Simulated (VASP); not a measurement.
Calculation: optB88-vdW, VASP's PBE PAW potentials (set 64) (plane waves; VASP 6.6.1).

A VASP calculation is set up with these files.

### INCAR
```
AGGAC=0.0
ALGO=Normal
EDIFF=1E-6
EDIFFG=-0.01
ENCUT=520
GGA=BO
IBRION=2
ISIF=3
ISMEAR=1
LASPH=.True.
LCHARG=.False.
LMAXMIX=4
LREAL=.False.
LUSE_VDW=.True.
LWAVE=.False.
NELM=100
NSW=60
PARAM1=0.1833333333
PARAM2=0.22
PREC=Accurate
SIGMA=0.1
SYSTEM=InSb
```

**KPOINTS**
```
Automatic mesh
0
Gamma
9 9 9
0 0 0
```

**POSCAR**
```
InSb
1
    0.0000000000     3.3093545813     3.3093545813
    3.3093545813     0.0000000000     3.3093545813
    3.3093545813     3.3093545813     0.0000000000
In Sb
1 1
Direct
  0.0000000000   0.0000000000   0.0000000000
  0.2500000000   0.2500000000   0.2500000000
```

POTCAR, in this order: In_d Sb (PBE.64 set). Program: vasp_std.

Unless said otherwise, spin-orbit coupling is left out, though it shifts the bands of the heavy elements here.

Q: Estimate the energy per atom (σ→0) and the band gap (on the k-mesh).

A: 
The energy per atom (σ→0) is -0.844 eV/atom and the band gap (on the k-mesh) comes out as none (metal, semimetal or under 0.01 eV).

OSZICAR:
```
...
DAV:  12    -0.168717406689E+01   -0.36264E-06   -0.41236E-07   790   0.673E-03
   1 F= -.16871741E+01 E0= -.16872549E+01  d E =-.168717E+01
       N       E                     dE             d eps       ncg     rms          rms(c)
DAV:   1    -0.168769426187E+01   -0.52056E-03   -0.12992E-02  1145   0.224E+00    0.134E-01
DAV:   2    -0.168725584869E+01    0.43841E-03   -0.97788E-04  1100   0.694E-01    0.493E-02
DAV:   3    -0.168718595191E+01    0.69897E-04   -0.22640E-04  1215   0.297E-01    0.207E-02
DAV:   4    -0.168718540960E+01    0.54231E-06   -0.75938E-06   920   0.273E-02
   2 F= -.16871854E+01 E0= -.16872646E+01  d E =-.113427E-04
```

The compound is InSb in the zinc blende structure. This run relaxes it. Symmetry was kept, so distortions that lower it aren't found. The start is the result of an earlier pass.
